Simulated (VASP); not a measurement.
All values below come from PBEsol GGA, VASP's PBE PAW potentials (set 64) (plane waves; VASP).

The input files of a VASP run:

POSCAR:
```
ZnSnO3
5.7655140
  0.4727666952   0.2729520733   0.8378477617
 -0.4727666952   0.2729520733   0.8378477617
  0.0000000000  -0.5459041466   0.8378477617
Zn Sn O
2 2 6
Direct
  0.2840700000   0.2840700000   0.2840700000
  0.7840700000   0.7840700000   0.7840700000
  0.0018400000   0.0018400000   0.0018400000
  0.5018400000   0.5018400000   0.5018400000
  0.8927700000   0.2128100000   0.6071000000
  0.6071000000   0.8927700000   0.2128100000
  0.2128100000   0.6071000000   0.8927700000
  0.1071000000   0.7128100000   0.3927700000
  0.7128100000   0.3927700000   0.1071000000
  0.3927700000   0.1071000000   0.7128100000
```

KPOINTS:
```
Automatic mesh
0
Gamma
4 4 4
0.5 0.5 0.5
```

### INCAR
```
ISMEAR = 0
ISIF = 2   ! forces and stress, cell fixed
EDIFF = 1E-6
LREAL = .FALSE.   ! projection in real space or not
LASPH = .TRUE.
ALGO = Normal
LMAXMIX = 4   ! l cut-off of mixed one-centre charges
ENCUT = 400   ! plane-wave cut-off (eV)
PREC = Accurate
LCHARG = .FALSE.
NELM = 100
GGA = PS   ! PBEsol
SIGMA = 0.01   ! width (eV)
SYSTEM = ZnSnO3
LWAVE = .FALSE.
```

POTCAR, in this order: Zn Sn_d O (PBE.64 set). Program: vasp_std.

Output

OSZICAR:
```
       N       E                     dE             d eps       ncg     rms          rms(c)
DAV:   1     0.109211711373E+04    0.10921E+04   -0.35326E+04  1076   0.217E+03
DAV:   2     0.144126467155E+03   -0.94799E+03   -0.91590E+03  1096   0.613E+02
DAV:   3    -0.509694968843E+02   -0.19510E+03   -0.18930E+03  1120   0.240E+02
DAV:   4    -0.656429083090E+02   -0.14673E+02   -0.14455E+02  1272   0.719E+01
DAV:   5    -0.660916548415E+02   -0.44875E+00   -0.44658E+00  1232   0.131E+01    0.177E+01
DAV:   6    -0.578337681628E+02    0.82579E+01   -0.26090E+01  1884   0.976E+01    0.851E+00
DAV:   7    -0.585461942404E+02   -0.71243E+00   -0.92286E+00  1120   0.157E+01    0.608E+00
DAV:   8    -0.585455184094E+02    0.67583E-03   -0.29002E+00  1616   0.123E+01    0.286E+00
DAV:   9    -0.583479213903E+02    0.19760E+00   -0.69246E-01  1768   0.113E+01    0.636E-01
DAV:  10    -0.583533567692E+02   -0.54354E-02   -0.12235E-01  1216   0.251E+00    0.173E-01
DAV:  11    -0.583537566295E+02   -0.39986E-03   -0.72009E-03  1440   0.125E+00    0.127E-01
DAV:  12    -0.583537132315E+02    0.43398E-04   -0.15984E-03  1404   0.391E-01    0.281E-02
DAV:  13    -0.583537311841E+02   -0.17953E-04   -0.16698E-04  1200   0.840E-02    0.871E-03
DAV:  14    -0.583537322529E+02   -0.10688E-05   -0.12495E-05  1368   0.412E-02    0.634E-03
DAV:  15    -0.583537322258E+02    0.27067E-07   -0.26551E-06   792   0.245E-02
   1 F= -.58353732E+02 E0= -.58353732E+02  d E =-.430396E-24
```

**OUTCAR**
```
------------------------ aborting loop because EDIFF is reached ----------------------------------------
  FORCE on cell =-STRESS in cart. coord.  units (eV):
  Direction    XX          YY          ZZ          XY          YZ          ZX
  --------------------------------------------------------------------------------------
  Total      -15.4038164    -15.4038271    -14.1195262     -0.0000000      0.0000000      0.0000000
  in kB     -198.5067083   -198.5068459   -181.9562490     -0.0000000      0.0000000      0.0000000
  external PRESSURE =    -192.9899344 kB  Pullay stress =       0.0000000 kB
  volume of cell :      124.33
      direct lattice vectors                 reciprocal lattice vectors
     2.725743000  1.573709000  4.830623000     0.183436223  0.105906916  0.069004212
    -2.725743000  1.573709000  4.830623000    -0.183436223  0.105906916  0.069004212
     0.000000000 -3.147418000  4.830623000     0.000000000 -0.211813832  0.069004212
  FREE ENERGIE OF THE ION-ELECTRON SYSTEM (eV)
  ---------------------------------------------------
  free  energy   TOTEN  =       -58.3537322258 eV

  energy  without entropy=      -58.3537322258  energy(sigma->0) =      -58.35373223
```
(Selected blocks of OUTCAR.)

At this cut-off the stress carries a Pulay error, which pulls relaxed volumes low.

The structure comes from a computed database's ZnSnO3 entry; how it stands against other phases isn't given here. The cell was not relaxed at this level. The run is one of a series of settings (KPOINTS 4×4×4 Γ-centred mesh shifted by (0.5, 0.5, 0.5) against the base run), some of them coarse on purpose.
